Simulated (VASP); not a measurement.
# HfRh3 (Pm-3m) in VASP: notebook, part 2 of 3

VASP 6.6.1. The steps go on from the part before.

**3. Single point, PBEsol**

This run uses another cell than the first one, of 14.78 Å³/atom.

INCAR

```
SYSTEM = HfRh3
PREC = Accurate
ENCUT = 520
EDIFF = 1E-6
ISMEAR = -1
SIGMA = 0.1
LREAL = .False.
LASPH = .True.
NELM = 100
ALGO = Normal
ISIF = 2
LWAVE = .False.
LCHARG = .False.
GGA = PS
NBANDS = 36
```

KPOINTS

```
regular mesh
0
Gamma
  11 11 11
  0 0 0
```

POSCAR

```
HfRh3
1.0
    3.8958182449      0.0000000000      0.0000000000
    0.0000000000      3.8958182449      0.0000000000
    0.0000000000      0.0000000000      3.8958182449
Hf Rh
1 3
Direct
    0.0000000000      0.0000000000      0.0000000000
    0.0000000000      0.5000000000      0.5000000000
    0.5000000000      0.0000000000      0.5000000000
    0.5000000000      0.5000000000      0.0000000000
```

Potentials or basis: VASP PAW PBE potentials, release 64 (Hf_pv, Rh_pv).

Launch:

```bash
> cat potpaw_PBE.64/Hf_pv/POTCAR potpaw_PBE.64/Rh_pv/POTCAR > POTCAR
> mpirun -np 1 vasp_std > vasp.out
```

OUTCAR:

```text
SYSTEM = HfRh3
   PREC = Accurate
   ENCUT = 520
   EDIFF = 1E-6
   ISMEAR = -1
   LREAL = .False.
   LASPH = .True.
   NELM = 100
   ISIF = 2
   GGA = PS

 ion  position               nearest neighbor table
   1  0.000  0.000  0.000-   2 2.75   3 2.75   4 2.75   2 2.75   3 2.75   2 2.75   4 2.75   2 2.75
                             3 2.75   4 2.75   3 2.75   4 2.75
   2  0.000  0.500  0.500-   1 2.75   3 2.75   4 2.75   1 2.75   4 2.75   1 2.75   3 2.75   1 2.75
                             3 2.75   4 2.75   4 2.75   3 2.75
   3  0.500  0.000  0.500-   1 2.75   2 2.75   4 2.75   1 2.75   4 2.75   2 2.75   4 2.75   4 2.75
                             1 2.75   2 2.75   1 2.75   2 2.75
   4  0.500  0.500  0.000-   1 2.75   2 2.75   3 2.75   2 2.75   3 2.75   1 2.75   3 2.75   3 2.75
                             1 2.75   2 2.75   2 2.75   1 2.75

  LATTYP: Found a simple cubic cell.
 ALAT       =     3.8958182449

  Lattice vectors:

 A1 = (   3.8958182449,   0.0000000000,   0.0000000000)
 A2 = (   0.0000000000,   3.8958182449,   0.0000000000)
 A3 = (   0.0000000000,   0.0000000000,   3.8958182449)

Analysis of symmetry for initial positions (statically):
=====================================================================
 Subroutine PRICEL returns:
 Original cell was already a primitive cell.

 Routine SETGRP: Setting up the symmetry group for a
 simple cubic supercell.

 Subroutine GETGRP returns: Found 48 space group operations
 (whereof 48 operations were pure point group operations)
 out of a pool of 48 trial point group operations.

The static configuration has the point symmetry O_h .

Analysis of symmetry for dynamics (positions and initial velocities):
=====================================================================
 Subroutine PRICEL returns:
 Original cell was already a primitive cell.

 Routine SETGRP: Setting up the symmetry group for a
[... 127 lines left out ...]
   IALGO  =     38    algorithm
   IMIX   =      4    mixing-type and parameters
     AMIX     =   0.40;   BMIX     =  1.00
     AMIX_MAG =   1.60;   BMIX_MAG =  1.00
  volume/ion in A,a.u.               =      14.78        99.75
  Fermi-wavevector in a.u.,A,eV,Ry     =   1.598075  3.019923 34.747134  2.553842
  Thomas-Fermi vector in A             =   2.695581
   LORBIT       =      0    0 simple, 1 ext, 2 COOP (PROOUT), +10 PAW based schemes
   GGA     = PS    functional components
   LHFCALC =     F    Hartree Fock is set to
   AEXX    =    0.0000 exact exchange contribution
   IVDW    =     0    specifies the selected vdW correction
   LEPSILON=     F    determine dielectric tensor
   LRPA    =     F    only Hartree local field effects (RPA)
 non-spin polarized calculation
  energy-cutoff  :      520.00
  volume of cell :       59.13
 maximum number of plane-waves:      1612
 NGX is ok and might be reduce to    30
   NGX = 15   NGY = 15   NGZ = 15

 number of electron      55.0000022 magnetization

 Free energy of the ion-electron system (eV)
  ---------------------------------------------------
  ext. energy  EPLUGINS =         0.00000000
  ---------------------------------------------------
  free energy    TOTEN  =       -37.99866781 eV

  energy without entropy =      -37.88097256  energy(sigma->0) =      -37.93982019

 E-fermi :   9.7128     XC(G=0): -13.6777

 val. band max:        9.7002735281   @ k =   0.4545   0.4545   0.3636
 cond. band min:       9.7270060199   @ k =   0.3636   0.0000   0.0000
 fundamental gap:      0.0267324918
 Fermi energy:         9.7127852157

 k-point     1 :       0.0000    0.0000    0.0000
  band No.  band energies     occupation
      1     -36.5713      2.00000
      2     -36.5713      2.00000
      3     -36.5713      2.00000
      4     -36.3460      2.00000
      5     -36.3460      2.00000
      6     -36.3460      2.00000
[... 925 lines left out ...]
     35      17.6273      0.00000
     36      17.7374      0.00000

 [... further k-points ...]

------------------------ aborting loop because EDIFF is reached ----------------------------------------

  FORCE on cell =-STRESS in cart. coord.  units (eV):
  Direction    XX          YY          ZZ          XY          YZ          ZX
  --------------------------------------------------------------------------------------
  -------------------------------------------------------------------------------------
  Total       -0.3719440     -0.3719440     -0.3719440      0.0000000     -0.0000000      0.0000000
  in kB      -10.0784109    -10.0784109    -10.0784109      0.0000000     -0.0000000      0.0000000
  external PRESSURE =     -10.0784109 kB  Pullay stress =       0.0000000 kB

 VOLUME and BASIS-vectors are now :
 -----------------------------------------------------------------------------
  energy-cutoff  :      520.00
  volume of cell :       59.13
      direct lattice vectors                 reciprocal lattice vectors
     3.895818245  0.000000000  0.000000000     0.256685486  0.000000000  0.000000000
     0.000000000  3.895818245  0.000000000     0.000000000  0.256685486  0.000000000
     0.000000000  0.000000000  3.895818245     0.000000000  0.000000000  0.256685486

 POSITION                                       TOTAL-FORCE (eV/Angst)
 -----------------------------------------------------------------------------------
      0.00000      0.00000      0.00000         0.000000      0.000000      0.000000
      0.00000      1.94791      1.94791         0.000000      0.000000      0.000000
      1.94791      0.00000      1.94791         0.000000      0.000000      0.000000
      1.94791      1.94791      0.00000         0.000000      0.000000      0.000000
 -----------------------------------------------------------------------------------
    total drift:                                0.000000      0.000000     -0.000000

  FREE ENERGIE OF THE ION-ELECTRON SYSTEM (eV)
  ---------------------------------------------------
  free  energy   TOTEN  =       -37.9986678075 eV

  energy  without entropy=      -37.8809725649  energy(sigma->0) =      -37.93982019
```

OSZICAR:

```text
N       E                     dE             d eps       ncg     rms          rms(c)
DAV:   1     0.607956513472E+03    0.60796E+03   -0.32880E+04  4048   0.168E+03
DAV:   2    -0.172048158771E+02   -0.62516E+03   -0.60926E+03  4244   0.524E+02
DAV:   3    -0.398525152203E+02   -0.22648E+02   -0.22076E+02  4496   0.102E+02
DAV:   4    -0.401506047247E+02   -0.29809E+00   -0.29764E+00  4292   0.114E+01
DAV:   5    -0.401545409125E+02   -0.39362E-02   -0.39361E-02  4352   0.133E+00    0.669E+01
DAV:   6    -0.385340056886E+02    0.16205E+01   -0.83250E+00  4224   0.198E+01    0.284E+01
DAV:   7    -0.385022967950E+02    0.31709E-01   -0.43215E+00  4264   0.116E+01    0.233E+01
DAV:   8    -0.380052650622E+02    0.49703E+00   -0.19376E+00  4396   0.894E+00    0.432E+00
DAV:   9    -0.380000658098E+02    0.51993E-02   -0.54402E-02  4324   0.167E+00    0.289E+00
DAV:  10    -0.379986859137E+02    0.13799E-02   -0.33336E-03  4140   0.289E-01    0.249E-01
DAV:  11    -0.379986820668E+02    0.38469E-05   -0.24744E-04  4200   0.887E-02    0.897E-02
DAV:  12    -0.379986675870E+02    0.14480E-04   -0.35830E-05  3744   0.317E-02    0.128E-02
DAV:  13    -0.379986678075E+02   -0.22042E-06   -0.33633E-06  3868   0.116E-02
   1 F= -.37998668E+02 E0= -.37939820E+02  d E =-.117695E+00
```

stdout:

```text
POSCAR found type information on POSCAR HfRh
 POSCAR found :  2 types and       4 ions
 scaLAPACK will be used
 -----------------------------------------------------------------------------
|                                                                             |
|                                                                             |
|     You enforced a specific xc type in the INCAR file but a different       |
|     I HOPE YOU KNOW WHAT YOU ARE DOING!                                     |
|                                                                             |
 -----------------------------------------------------------------------------

 LDA part: xc-table for (Slater+PW92), standard interpolation
 POSCAR, INCAR and KPOINTS ok, starting setup
 FFT: planning ... GRIDC
 FFT: planning ... GRID_SOFT
 FFT: planning ... GRID
 WAVECAR not read
 entering main loop
```

Run time: 83 s. Hardware: 1 thread of Intel Xeon Platinum 8375C at 2.90GHz (Ice Lake), shared host; peak memory 0.23 GiB.

What came out:

| Item | Value |
| --- | --- |
| Free energy | -37.9987 eV |
| Pressure | -1.0 GPa |
| Band gap on the k mesh | zero (an odd number of electrons rules out a gap without spin polarisation) |

Levels at points of the mesh, in eV from the Fermi level:
| k point | band 23 | band 24 | band 25 | band 26 | band 27 | band 28 | band 29 | band 30 | band 31 | band 32 |
| --- | --- | --- | --- | --- | --- | --- | --- | --- | --- | --- |
| (0.00, 0.00, 0.00) | -0.21 | -0.21 | 0.69 | 1.17 | 1.17 | 1.17 | 3.74 | 3.74 | 3.74 | 4.32 |

Caveat: the PAW data sets were made with another functional, which shifts forces and pressure a little; spin-orbit coupling is left out, which moves the levels of the heavy elements.

(Part 2 of 3 ends here.)

The gap in the log of VASP goes by the Fermi energy; the results here count the filled bands.